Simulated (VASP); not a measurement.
# TiSn₃: restarted molecular dynamics, 2 variants

TiSn₃, P6_3/mmc (no. 194), 16 atoms in the cell. PBE, molecular dynamics; PAW potentials Sn, Ti (PBE set).

| Restart from | Temperature at the end (K) | The same without a restart (K) | Potential energy at the end (eV/atom) | The same without a restart (eV/atom) | Electronic steps in the first step after the restart | Time (s) |
|---|---|---|---|---|---|---|
| CONTCAR with velocities, WAVECAR read | 1082.0 | 1082.0 | -4.64659 | -4.64659 | 10 | 236 |
| CONTCAR with velocities, no WAVECAR | 1082.0 | 1082.0 | -4.64660 | -4.64659 | 29 | 256 |

Limits: 180 fs of 16 atoms are too short for converged averages; the cell is only 5.5 Å across, so each atom moves in step with near copies of itself.

## Input of the first row

INCAR.step1:
```
GGA = PE
PREC = Normal
ENCUT = 200
EDIFF = 1E-6
NELMIN = 4
NELM = 60
ALGO = Fast
LREAL = Auto
LASPH = True
ISMEAR = -1
SIGMA = 0.069
ISYM = 0
LWAVE = True
LCHARG = False
IBRION = 0
NSW = 30
POTIM = 3.0
TEBEG = 1600
ISIF = 2
RANDOM_SEED = 120153 0 0
MDALGO = 1
ANDERSEN_PROB = 0.0
KPAR = 2
```

INCAR.step2, as INCAR.step1 but for:
```
- LWAVE = True
+ LWAVE = False
```

KPOINTS:
```
k-points
0
Monkhorst-Pack
  2 1 2
```

POSCAR.step1:
```
TiSn3
1.0
    6.2860901600      0.0000000000      0.0000000000
    0.0000000000     10.8878275380      0.0000000000
    0.0000000000      0.0000000000      5.4926310000
Sn Ti
12 4
Direct
    0.0000000000      0.1708635050      0.2500000000
    0.5000000000      0.6708635050      0.2500000000
    0.7562952575      0.4145682475      0.2500000000
    0.2562952575      0.9145682475      0.2500000000
    0.2437047426      0.4145682475      0.2500000000
    0.7437047426      0.9145682475      0.2500000000
    0.4999999999      0.3291364950      0.7500000000
    0.0000000000      0.8291364950      0.7500000000
    0.7437047425      0.0854317525      0.7500000000
    0.2437047425      0.5854317525      0.7500000000
    0.2562952574      0.0854317525      0.7500000000
    0.7562952574      0.5854317525      0.7500000000
    0.0000000000      0.3333333334      0.7500000000
    0.4999999999      0.8333333333      0.7500000000
    0.5000000000      0.1666666666      0.2500000000
    0.0000000001      0.6666666666      0.2500000000
```

Commands (each step's output is kept before the next begins):
```
cat potpaw_PBE.64/Sn/POTCAR potpaw_PBE.64/Ti/POTCAR > POTCAR
cp INCAR.step1 INCAR
cp POSCAR.step1 POSCAR
mpirun -np 2 vasp_std > vasp.out
cp CONTCAR POSCAR
cp INCAR.step2 INCAR
mpirun -np 2 vasp_std > vasp.out
```

Changes of the last row against the first:
```
(step 1)
- LWAVE = True
+ LWAVE = False
```

VASP 6.6.1 took 236 s on 2 cores (Intel Xeon 6975P-C (Granite Rapids)), a shared host.
